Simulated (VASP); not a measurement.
These are PBEsol GGA, VASP's PBE PAW potentials (set 64) (plane waves; VASP) values and carry that method's errors.

VASP input:

### POSCAR
```
WN
1
    2.8487940000     0.0000000000     0.0000000000
   -1.4243970000     2.4671280000     0.0000000000
    0.0000000000     0.0000000000     2.7802820000
W N
1 1
Direct
  0.0000000000   0.0000000000   0.0000000000
  0.6666670000   0.3333330000   0.5000000000
```

### INCAR
```
SYSTEM = WN
PREC = Accurate
ENCUT = 520
EDIFF = 1E-6
NELM = 100
ALGO = Normal
LREAL = .FALSE.
LASPH = .TRUE.
ISMEAR = 0
SIGMA = 0.05
GGA = PS
LMAXMIX = 6
LWAVE = .FALSE.
LCHARG = .FALSE.
IBRION = 2
ISIF = 3
NSW = 60
EDIFFG = -0.01
```

File KPOINTS:
```
Automatic mesh
0
Gamma
10 10 9
0 0 0
```

POTCAR, in this order: W_sv N (PBE.64 set). Program: vasp_std.

Energy and stress use the plane-wave basis of the starting cell. Unless said otherwise, spin-orbit coupling is left out, though it shifts the bands of the heavy elements here.

Question: What does the run give for the energy per atom (σ→0), volume per atom, band gap (on the k-mesh)?

Answer: 
```yaml
energy per atom (σ→0): -11.459 eV/atom
band gap (on the k-mesh): none (metal, semimetal or under 0.01 eV)
volume_per_atom: 10.10 Å³/atom
```

OSZICAR:
```
...
   8 F= -.22919594E+02 E0= -.22918781E+02  d E =0.409590E-04
       N       E                     dE             d eps       ncg     rms          rms(c)
DAV:   1    -0.229199125051E+02   -0.31843E-03   -0.77954E-03  1845   0.127E+00    0.230E-01
DAV:   2    -0.229196996666E+02    0.21284E-03   -0.49241E-04  1863   0.291E-01    0.683E-02
DAV:   3    -0.229196539756E+02    0.45691E-04   -0.12740E-04  2023   0.110E-01    0.149E-02
DAV:   4    -0.229196491877E+02    0.47878E-05   -0.11694E-05  2101   0.442E-02    0.180E-02
DAV:   5    -0.229196483283E+02    0.85946E-06   -0.14011E-06  1050   0.143E-02
   9 F= -.22919648E+02 E0= -.22918832E+02  d E =-.133014E-04
```

The structure was generated: WN was put into the WC type (P-6m2), which need not be its known phase. This run relaxes it. Symmetry was kept, so distortions that lower it aren't found. The electron count is odd and the run is not spin-polarised, which forces a metal.
